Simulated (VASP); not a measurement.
A convergence study with VASP on Cd (hcp): a few settings are varied, all else stays as given below, so the limit is that of these other settings. The cell's lengths are 1 % over those of the tabulated start and one atom is moved, so it is off equilibrium.

```yaml
crystal:
  lattice:
    - [1.50490, -2.60656, 0.00000]
    - [1.50490, 2.60656, 0.00000]
    - [0.00000, 0.00000, 5.67620]
  atoms:
    - { symbol: Cd, position: [0.33333, 0.66667, 0.25000] }
    - { symbol: Cd, position: [0.68680, 0.35347, 0.75000] }
```

The numbers are results of PBE GGA, VASP's PBE PAW potentials (set 64) (plane waves; VASP), not measurements. The last row used: 550 eV cut-off, 12×12×5 Γ-centred mesh, first-order Methfessel-Paxton smearing of 0.10 eV, potentials Cd.

```json
[
 {"setting": "ALGO = Normal, EDIFF = 1E-2", "E (eV/atom)": "-0.7373", "pressure (GPa)": "4.68", "largest force (eV/Å)": "0.017", "electronic steps": "7"},
 {"setting": "ALGO = Normal, EDIFF = 1E-3", "E (eV/atom)": "-0.7376", "pressure (GPa)": "0.86", "largest force (eV/Å)": "0.016", "electronic steps": "8"},
 {"setting": "ALGO = Normal, EDIFF = 1E-4", "E (eV/atom)": "-0.7376", "pressure (GPa)": "1.40", "largest force (eV/Å)": "0.015", "electronic steps": "9"},
 {"setting": "ALGO = Normal, EDIFF = 1E-5", "E (eV/atom)": "-0.7376", "pressure (GPa)": "1.37", "largest force (eV/Å)": "0.015", "electronic steps": "11"},
 {"setting": "ALGO = Normal, EDIFF = 1E-6", "E (eV/atom)": "-0.7376", "pressure (GPa)": "1.36", "largest force (eV/Å)": "0.015", "electronic steps": "11"},
 {"setting": "ALGO = Normal, EDIFF = 1E-7", "E (eV/atom)": "-0.7376", "pressure (GPa)": "1.36", "largest force (eV/Å)": "0.015", "electronic steps": "11"},
 {"setting": "ALGO = Normal, EDIFF = 1E-8", "E (eV/atom)": "-0.7376", "pressure (GPa)": "1.36", "largest force (eV/Å)": "0.015", "electronic steps": "13"},
 {"setting": "ALGO = Normal, EDIFF = 1E-9", "E (eV/atom)": "-0.7376", "pressure (GPa)": "1.36", "largest force (eV/Å)": "0.015", "electronic steps": "17"},
 {"setting": "ALGO = Fast, EDIFF = 1E-2", "E (eV/atom)": "-0.7373", "pressure (GPa)": "5.15", "largest force (eV/Å)": "0.019", "electronic steps": "7"},
 {"setting": "ALGO = Fast, EDIFF = 1E-3", "E (eV/atom)": "-0.7376", "pressure (GPa)": "0.00", "largest force (eV/Å)": "0.018", "electronic steps": "8"},
 {"setting": "ALGO = Fast, EDIFF = 1E-4", "E (eV/atom)": "-0.7376", "pressure (GPa)": "1.95", "largest force (eV/Å)": "0.017", "electronic steps": "9"},
 {"setting": "ALGO = Fast, EDIFF = 1E-5", "E (eV/atom)": "-0.7376", "pressure (GPa)": "1.41", "largest force (eV/Å)": "0.015", "electronic steps": "11"},
 {"setting": "ALGO = Fast, EDIFF = 1E-6", "E (eV/atom)": "-0.7376", "pressure (GPa)": "1.38", "largest force (eV/Å)": "0.015", "electronic steps": "12"},
 {"setting": "ALGO = Fast, EDIFF = 1E-7", "E (eV/atom)": "-0.7376", "pressure (GPa)": "1.38", "largest force (eV/Å)": "0.015", "electronic steps": "12"},
 {"setting": "ALGO = Fast, EDIFF = 1E-8", "E (eV/atom)": "-0.7376", "pressure (GPa)": "1.36", "largest force (eV/Å)": "0.015", "electronic steps": "17"},
 {"setting": "ALGO = Fast, EDIFF = 1E-9", "E (eV/atom)": "-0.7376", "pressure (GPa)": "1.36", "largest force (eV/Å)": "0.015", "electronic steps": "18"},
 {"setting": "ALGO = All, EDIFF = 1E-2", "E (eV/atom)": "-0.7372", "pressure (GPa)": "0.66", "largest force (eV/Å)": "0.013", "electronic steps": "8"},
 {"setting": "ALGO = All, EDIFF = 1E-3", "E (eV/atom)": "-0.7376", "pressure (GPa)": "1.82", "largest force (eV/Å)": "0.014", "electronic steps": "9"},
 {"setting": "ALGO = All, EDIFF = 1E-4", "E (eV/atom)": "-0.7376", "pressure (GPa)": "1.42", "largest force (eV/Å)": "0.014", "electronic steps": "10"},
 {"setting": "ALGO = All, EDIFF = 1E-5", "E (eV/atom)": "-0.7376", "pressure (GPa)": "1.39", "largest force (eV/Å)": "0.015", "electronic steps": "12"},
 {"setting": "ALGO = All, EDIFF = 1E-6", "E (eV/atom)": "-0.7376", "pressure (GPa)": "1.39", "largest force (eV/Å)": "0.015", "electronic steps": "12"},
 {"setting": "ALGO = All, EDIFF = 1E-7", "E (eV/atom)": "-0.7376", "pressure (GPa)": "1.39", "largest force (eV/Å)": "0.015", "electronic steps": "14"},
 {"setting": "ALGO = All, EDIFF = 1E-8", "E (eV/atom)": "-0.7376", "pressure (GPa)": "1.39", "largest force (eV/Å)": "0.015", "electronic steps": "14"},
 {"setting": "ALGO = All, EDIFF = 1E-9", "E (eV/atom)": "-0.7376", "pressure (GPa)": "1.39", "largest force (eV/Å)": "0.015", "electronic steps": "14"}
]
```

Left out are rungs that failed or repeat a setting and relaxations that didn't move; long series are thinned to 24 rows.

The compound is Cd in the hcp structure. The cell was not relaxed at this level, it is distorted from the ideal structure.
